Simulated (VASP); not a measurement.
Input:

```xyz
4
Lattice="1.8709 -3.2593 0.0000 1.9035 3.2782 0.0000 0.0000 0.0000 12.0643" Properties=species:S:1:pos:R:3 pbc="T T T"
La     1.8709    -3.2593     6.0321
La     1.8709    -3.2593     0.0000
La     1.8927     1.0990     3.0161
La     1.8818    -1.0801     9.0482
```

Level of theory: PBE GGA, VASP's PBE PAW potentials (set 64) (plane waves; VASP 6.6.1). Run with 480 eV cut-off, 10×10×4 Γ-centred mesh, first-order Methfessel-Paxton smearing of 0.10 eV, potentials La.

Question: What does the run give for the energy per atom (σ→0), band gap (on the k-mesh) with the smallest direct gap where there is one?

Answer: 
The band gap (on the k-mesh) comes out as none (metal, semimetal or under 0.01 eV). The energy per atom (σ→0) is -4884 meV/atom.

Total energies compare only between runs with the same potentials, cut-off and functional.

The compound is La in the dhcp structure. This cell was strained or had an atom moved on purpose.
